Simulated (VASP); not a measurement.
All values below come from PBEsol GGA, VASP's PBE PAW potentials (set 64) (plane waves; VASP 6.6.1).

VASP input:

**POSCAR**
```
In
1.0
 -1.4697270977   1.4697270977   2.3265514485
  1.4697270977  -1.4697270977   2.3265514485
  1.4697270977   1.4697270977  -2.3265514485
In
1
Cart
  0.0000000000   0.0000000000   0.0000000000
```

INCAR:
```
SYSTEM = In
PREC = Accurate
ENCUT = 500
EDIFF = 1E-6
NELM = 100
ALGO = Normal
LREAL = .FALSE.
LASPH = .TRUE.
ISMEAR = 1
SIGMA = 0.1
GGA = PS
LMAXMIX = 4
LWAVE = .FALSE.
LCHARG = .FALSE.
IBRION = 2
ISIF = 3
NSW = 40
EDIFFG = -0.02
PSTRESS = 200
```

### KPOINTS
```
Automatic mesh
0
Gamma
17 17 17
0 0 0
```

POTCAR, in this order: In_d (PBE.64 set). Program: vasp_std.

Unless said otherwise, spin-orbit coupling is left out, though it shifts the bands of the heavy elements here.

### Question
Estimate the energy per atom (σ→0) and band gap (on the k-mesh).

### Answer

```json
{
  "energy per atom (σ→0)": "-2.716 eV/atom",
  "band gap (on the k-mesh)": "none (metal, semimetal or under 0.01 eV)"
}
```

File OSZICAR:
```
...
DAV:   4    -0.279421414743E+01   -0.44997E-01   -0.44984E-01 10266   0.824E+00
DAV:   5    -0.279600128807E+01   -0.17871E-02   -0.17871E-02  9932   0.139E+00    0.408E+00
DAV:   6    -0.273263760642E+01    0.63364E-01   -0.10719E-01  9366   0.838E+00    0.195E+00
DAV:   7    -0.271797112308E+01    0.14666E-01   -0.29878E-02 11574   0.414E+00    0.436E-01
DAV:   8    -0.271643157952E+01    0.15395E-02   -0.13408E-03  9182   0.792E-01    0.428E-02
DAV:   9    -0.271643205326E+01   -0.47374E-06   -0.20663E-05 11418   0.686E-02    0.186E-02
DAV:  10    -0.271643295148E+01   -0.89822E-06   -0.12464E-06  5434   0.250E-02
   1 F= -.20705852E+00 E0= -.20698505E+00  d E =-.207059E+00
```

The crystal is elemental In in the bct structure. F and E0 in the last line of OSZICAR include the pressure-volume term, which the energy per atom above leaves out. It was relaxed first under an external pressure of 20 GPa.
